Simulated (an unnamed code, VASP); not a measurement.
# HfTe2: VASP beside the unnamed code

Wanted: the spread between two codes on one cell, functional and k mesh. The cell is generated by rule, not measured, and may not be a known phase. The cell is taken from a series of runs on this material, whose earlier steps may have relaxed, scaled, displaced or heated it; both programs get it as it stands.

Program: the unnamed code. Level of theory: plane waves, with VASP 6.6.1 beside it; PBEsol. Results are calculated unless marked as measured.

The structure was built from a prototype and need not be the compound's stable phase.

## 1. The structure

Symmetry: Fm-3m, No. 225, cubic system. The conventional cell has a = 6.988 Å, b = 6.988 Å, c = 6.988 Å, α = 90.00°, β = 90.00°, γ = 90.00°. Hf has 8 Te at 3.03 Å nearest. Nearest to Te lie 4 Hf at 3.03 Å. Farther neighbours and most contacts between anions are not listed.

Coordinates:

```xyz
3
Lattice="0.0000 3.4942 3.4942 3.4942 0.0000 3.4942 3.4942 3.4942 0.0000" Properties=species:S:1:pos:R:3 pbc="T T T"
Hf    0.0000    0.0000    0.0000
Te    1.7471    1.7471    1.7471
Te    5.2413    5.2413    5.2413
```

## 2. VASP: zone-centre phonons, PBEsol

Second derivatives magnify differences that forces hide, and they need a tight electronic threshold.

Lines of VASP's logs that name or quote its potential files are left out.

Input file INCAR:

```
SYSTEM = HfTe2
PREC = Accurate
ENCUT = 500
EDIFF = 1E-08
NELM = 120
ISMEAR = 1
SIGMA = 0.2
LREAL = .FALSE.
ALGO = Normal
GGA = PS
NBANDS = 17
LASPH = .TRUE.
LORBIT = 11
LWAVE = .FALSE.
LCHARG = .FALSE.
ISIF = 2
IBRION = 8
GGA_COMPAT = .FALSE.
KPAR = 2
```

Input file POSCAR:

```
HfTe2
1.0
    0.0000000000      3.4941924676      3.4941924676
    3.4941924676      0.0000000000      3.4941924676
    3.4941924676      3.4941924676      0.0000000000
Hf Te
1 2
Direct
    0.0000000000      0.0000000000      0.0000000000
    0.2500000000      0.2500000000      0.2500000000
    0.7500000000      0.7500000000      0.7500000000
```

Input file KPOINTS:

```
Automatic mesh
0
Gamma
12 12 12
0 0 0
```

The projector-augmented-wave data sets are Hf_pv and Te (PBE family, release 64).

On the command line:

```console
$ mpirun -np 2 vasp_std
```

Numbers of over 12 decimals in the logs are rounded to 6 here.

What it wrote:

```text
[banner, memory and clock lines left out]
running    2 mpi-ranks, on    1 nodes
 distrk:  each k-point on    1 cores,    2 groups
 distr:  one band on    1 cores,    1 groups

 POSCAR found type information on POSCAR HfTe
 POSCAR found :  2 types and       3 ions
|                                                                             |
|               ----> ADVICE to this user running VASP <----                  |
|                                                                             |
|     You enforced a specific xc type in the INCAR file but a different       |
|     [... a line on the potential file left out ...]
|     I HOPE YOU KNOW WHAT YOU ARE DOING!                                     |
|                                                                             |

 LDA part: xc-table for (Slater+PW92), standard interpolation
 POSCAR, INCAR and KPOINTS ok, starting setup
 FFT: planning ... GRIDC
 FFT: planning ... GRID_SOFT
 FFT: planning ... GRID
 WAVECAR not read
 entering main loop
       N       E                     dE             d eps       ncg     rms          rms(c)
DAV:   1     0.763250297919E+02    0.76325E+02   -0.99104E+03  2520   0.107E+03
DAV:   2    -0.152812483755E+02   -0.91606E+02   -0.89576E+02  3277   0.210E+02
DAV:   3    -0.198046904558E+02   -0.45234E+01   -0.44858E+01  3228   0.381E+01
DAV:   4    -0.198807163920E+02   -0.76026E-01   -0.75994E-01  3584   0.558E+00
DAV:   5    -0.198816376495E+02   -0.92126E-03   -0.92123E-03  3396   0.492E-01    0.340E+01
DAV:   6    -0.188811770118E+02    0.10005E+01   -0.44740E+00  2846   0.775E+00    0.263E+01
DAV:   7    -0.188416625609E+02    0.39514E-01   -0.18073E-01  2886   0.253E+00    0.818E+00
DAV:   8    -0.188376269061E+02    0.40357E-02   -0.13740E-02  3383   0.678E-01    0.408E-01
DAV:   9    -0.188376034511E+02    0.23455E-04   -0.55172E-04  3015   0.140E-01    0.240E-01
DAV:  10    -0.188376639347E+02   -0.60484E-04   -0.22271E-04  3041   0.931E-02    0.871E-02
DAV:  11    -0.188376646660E+02   -0.73123E-06   -0.28579E-05  3222   0.270E-02    0.346E-02
DAV:  12    -0.188376690405E+02   -0.43745E-05   -0.11392E-05  2738   0.146E-02    0.392E-03
DAV:  13    -0.188376693040E+02   -0.26356E-06   -0.72828E-07  3310   0.423E-03    0.943E-03
DAV:  14    -0.188376692925E+02    0.11546E-07   -0.19753E-07  2801   0.232E-03    0.141E-03
DAV:  15    -0.188376692952E+02   -0.26832E-08   -0.24456E-09  2479   0.290E-04
   1 F= -.18837669E+02 E0= -.18840638E+02  d E =0.890674E-02
 Linear response reoptimize wavefunctions to high precision
DAV:   1    -0.188376693162E+02   -0.21010E-07   -0.49230E-10  1791   0.151E-04
DAV:   2    -0.188376693161E+02    0.26148E-10   -0.79827E-11  1301   0.648E-05
 Linear response DOF=           2
 Linear response progress:
  Degree of freedom:   1/  2
       N       E                     dE             d eps       ncg     rms          rms(c)
RMM:   1    -0.222982608755E+00   -0.22298E+00    0.48380E+00  6125   0.128E+01
RMM:   2    -0.233028759111E+00   -0.10046E-01   -0.40094E-02  8434   0.123E+00    0.423E-01
RMM:   3    -0.232630123944E+00    0.39864E-03   -0.23686E-03 11580   0.223E-01    0.148E-01
RMM:   4    -0.232299496748E+00    0.33063E-03   -0.22468E-04 12020   0.663E-02    0.119E-01
RMM:   5    -0.231948384277E+00    0.35111E-03   -0.58407E-05 11023   0.361E-02    0.110E-02
RMM:   6    -0.231912715091E+00    0.35669E-04   -0.21808E-05 12589   0.106E-02    0.178E-03
RMM:   7    -0.231920277882E+00   -0.75628E-05   -0.10768E-05 11771   0.422E-03    0.293E-03
RMM:   8    -0.231918567091E+00    0.17108E-05   -0.19801E-06 12234   0.193E-03    0.126E-03
RMM:   9    -0.231918373750E+00    0.19334E-06   -0.30473E-07 12946   0.114E-03    0.318E-04
RMM:  10    -0.231918310348E+00    0.63402E-07    0.27871E-07 12268   0.811E-04    0.417E-04
RMM:  11    -0.231918426682E+00   -0.11633E-06    0.37005E-07 12012   0.694E-04    0.187E-04
RMM:  12    -0.231918293618E+00    0.13306E-06    0.79360E-07 10936   0.542E-04    0.139E-04
RMM:  13    -0.231918257503E+00    0.36115E-07    0.22081E-07 12131   0.392E-04    0.139E-04
RMM:  14    -0.231918256254E+00    0.12494E-08   -0.29810E-08 13130   0.307E-04    0.151E-04
 first order change of Fermi-energy  -0.35088E-03
 force on displaced ion       1 direction 1 :  -3.895   0.000   0.000
 Linear response progress:
  Degree of freedom:   2/  2
       N       E                     dE             d eps       ncg     rms          rms(c)
RMM:   1    -0.502612176908E-01   -0.50261E-01    0.59301E-02 23072   0.104E+00
RMM:   2    -0.498342821287E-01    0.42694E-03   -0.29175E-03 17479   0.256E-01    0.280E-01
RMM:   3    -0.499296993052E-01   -0.95417E-04   -0.29061E-04 16469   0.889E-02    0.175E-01
RMM:   4    -0.501094506379E-01   -0.17975E-03   -0.72052E-05 16145   0.455E-02    0.153E-02
RMM:   5    -0.500980294149E-01    0.11421E-04   -0.37713E-06 18152   0.108E-02    0.688E-03
RMM:   6    -0.500860538113E-01    0.11976E-04   -0.41219E-07 17292   0.432E-03    0.170E-03
RMM:   7    -0.500858147253E-01    0.23909E-06   -0.10183E-08 18454   0.121E-03    0.136E-03
RMM:   8    -0.500856034124E-01    0.21131E-06    0.73483E-08 18691   0.418E-04    0.533E-04
RMM:   9    -0.500857238680E-01   -0.12046E-06    0.75320E-08 19117   0.137E-04    0.233E-04
RMM:  10    -0.500857547981E-01   -0.30930E-07    0.80920E-08 19229   0.648E-05    0.678E-05
RMM:  11    -0.500857705575E-01   -0.15759E-07    0.91756E-08 18164   0.416E-05    0.962E-06
RMM:  12    -0.500857638675E-01    0.66900E-08    0.78238E-08 18088   0.340E-05    0.440E-06
 first order change of Fermi-energy  -0.18045E-04
 force on displaced ion       2 direction 1 :  -4.415   0.000   0.000
 Linear response finished
```

From OUTCAR (step 2):

```text
ion  position               nearest neighbor table
   1  0.000  0.000  0.000-   2 3.03   3 3.03   3 3.03   3 3.03   3 3.03   2 3.03   2 3.03   2 3.03

  LATTYP: Found a face centered cubic cell.
 ALAT       =     6.9883849352

 Subroutine GETGRP returns: Found 48 space group operations
 (whereof 48 operations were pure point group operations)

The static configuration has the point symmetry O_h .

 Found     72 irreducible k-points:

   k-points           NKPTS =     72   k-points in BZ     NKDIM =     72   number of bands    NBANDS=     17

   dimension x,y,z NGX =    36 NGY =   36 NGZ =   36
   dimension x,y,z NGXF=    72 NGYF=   72 NGZF=   72

   ENCUT  =  500.0 eV  36.75 Ry    6.06 a.u.   9.01  9.01  9.01*2*pi/ulx,y,z

   NELECT =      22.0000    total number of electrons

 k-points in reciprocal lattice and weights: Automatic mesh
   0.00000000  0.00000000  0.00000000       0.001
   0.08333333  0.00000000  0.00000000       0.005
   0.16666667  0.00000000  0.00000000       0.005
   0.25000000  0.00000000  0.00000000       0.005
   0.33333333  0.00000000  0.00000000       0.005
   0.41666667  0.00000000  0.00000000       0.005
   0.50000000  0.00000000  0.00000000       0.002
   0.08333333  0.08333333  0.00000000       0.003
   0.16666667  0.08333333  0.00000000       0.014
[...]
-0.33333333  0.50000000  0.16666667       0.007
  -0.25000000  0.50000000  0.25000000       0.003

 average (electrostatic) potential at core
       1 -36.9209       2 -87.7969       3 -87.7969

  Total       -0.0811109     -0.0811109     -0.0811109      0.0000000     -0.0000000     -0.0000000
  in kB       -1.5230683     -1.5230683     -1.5230683      0.0000000     -0.0000000     -0.0000000
  external PRESSURE =      -1.5230683 kB  Pullay stress =       0.0000000 kB

  energy-cutoff  :      500.00
  volume of cell :       85.32
      direct lattice vectors                 reciprocal lattice vectors
     0.000000000  3.494192468  3.494192468    -0.143094579  0.143094579  0.143094579
     3.494192468  0.000000000  3.494192468     0.143094579 -0.143094579  0.143094579
     3.494192468  3.494192468  0.000000000     0.143094579  0.143094579 -0.143094579

 POSITION                                       TOTAL-FORCE (eV/Angst)
 -----------------------------------------------------------------------------------
      0.00000      0.00000      0.00000         0.000000      0.000000     -0.000000
      1.74710      1.74710      1.74710        -0.000000     -0.000000      0.000000
      5.24129      5.24129      5.24129         0.000000      0.000000     -0.000000
 -----------------------------------------------------------------------------------
    total drift:                               -0.000000      0.000000      0.000000

 Eigenvectors and eigenvalues of the dynamical matrix
 ----------------------------------------------------

   1 f  =    3.628835 THz    22.800644 2PiTHz  121.044914 cm-1    15.007650 meV
             X         Y         Z           dx          dy          dz
      0.000000  0.000000  0.000000    -0.000000    0.000000    0.000000
      1.747096  1.747096  1.747096    -0.706250    0.034791   -0.000000
      5.241289  5.241289  5.241289     0.706250   -0.034791    0.000000

   2 f  =    3.628835 THz    22.800644 2PiTHz  121.044914 cm-1    15.007650 meV
             X         Y         Z           dx          dy          dz
      0.000000  0.000000  0.000000     0.000000    0.000000    0.000000
      1.747096  1.747096  1.747096     0.000000    0.000000    0.707107
      5.241289  5.241289  5.241289     0.000000    0.000000   -0.707107

   3 f  =    3.628835 THz    22.800644 2PiTHz  121.044914 cm-1    15.007650 meV
             X         Y         Z           dx          dy          dz
      0.000000  0.000000  0.000000    -0.000000   -0.000000    0.000000
      1.747096  1.747096  1.747096    -0.034791   -0.706250   -0.000000
      5.241289  5.241289  5.241289     0.034791    0.706250    0.000000

   4 f  =    3.012533 THz    18.928305 2PiTHz  100.487296 cm-1    12.458831 meV
             X         Y         Z           dx          dy          dz
      0.000000  0.000000  0.000000    -0.762879    0.075075   -0.000000
      1.747096  1.747096  1.747096     0.451898   -0.044471   -0.000000
      5.241289  5.241289  5.241289     0.451898   -0.044471    0.000000

   5 f  =    3.012533 THz    18.928305 2PiTHz  100.487296 cm-1    12.458831 meV
             X         Y         Z           dx          dy          dz
      0.000000  0.000000  0.000000     0.000000    0.000000   -0.766564
      1.747096  1.747096  1.747096     0.000000    0.000000    0.454081
      5.241289  5.241289  5.241289     0.000000    0.000000    0.454081

   6 f  =    3.012533 THz    18.928305 2PiTHz  100.487296 cm-1    12.458831 meV
             X         Y         Z           dx          dy          dz
      0.000000  0.000000  0.000000    -0.075075   -0.762879    0.000000
      1.747096  1.747096  1.747096     0.044471    0.451898    0.000000
      5.241289  5.241289  5.241289     0.044471    0.451898    0.000000

   7 f/i=    0.002505 THz     0.015738 2PiTHz    0.083551 cm-1     0.010359 meV
             X         Y         Z           dx          dy          dz
      0.000000  0.000000  0.000000     0.000000    0.000000   -0.642168
      1.747096  1.747096  1.747096     0.000000    0.000000   -0.542043
      5.241289  5.241289  5.241289     0.000000    0.000000   -0.542043

   8 f/i=    0.002505 THz     0.015738 2PiTHz    0.083551 cm-1     0.010359 meV
             X         Y         Z           dx          dy          dz
      0.000000  0.000000  0.000000     0.226044    0.601069    0.000000
      1.747096  1.747096  1.747096     0.190800    0.507352   -0.000000
      5.241289  5.241289  5.241289     0.190800    0.507352    0.000000

   9 f/i=    0.002505 THz     0.015738 2PiTHz    0.083551 cm-1     0.010359 meV
             X         Y         Z           dx          dy          dz
      0.000000  0.000000  0.000000     0.601069   -0.226044   -0.000000
      1.747096  1.747096  1.747096     0.507352   -0.190800   -0.000000
      5.241289  5.241289  5.241289     0.507352   -0.190800    0.000000

 ELASTIC MODULI CONTR FROM IONIC RELAXATION (kBar)
 Direction    XX          YY          ZZ          XY          YZ          ZX
 --------------------------------------------------------------------------------
 XX          -0.0000      0.0000     -0.0000      0.0000      0.0000      0.0000
 YY           0.0000     -0.0000      0.0000      0.0000      0.0000     -0.0000
 ZZ          -0.0000      0.0000     -0.0000      0.0000      0.0000      0.0000
 XY           0.0000      0.0000      0.0000   -199.7389     -0.0000      0.0000
 YZ           0.0000      0.0000      0.0000     -0.0000   -199.7389     -0.0000
 ZX           0.0000     -0.0000      0.0000      0.0000     -0.0000   -199.7389
 --------------------------------------------------------------------------------
```

(Part 1 of 2 ends here.)

[Lines on the potential files, build, host, timing and source positions are cut from VASP's logs without a mark.]

[Logs are printed without paths, hosts, clocks, repeated set-up lines and the standing remarks that a program may print on its own settings, such as how far it seeks lower states.]

[Hosts, paths, dates, database ids (printed as entryN), source tags and the programs' standing remarks are cut or masked in the printed files.]

[VASP runs that did not converge can be left out without a line of their own.]
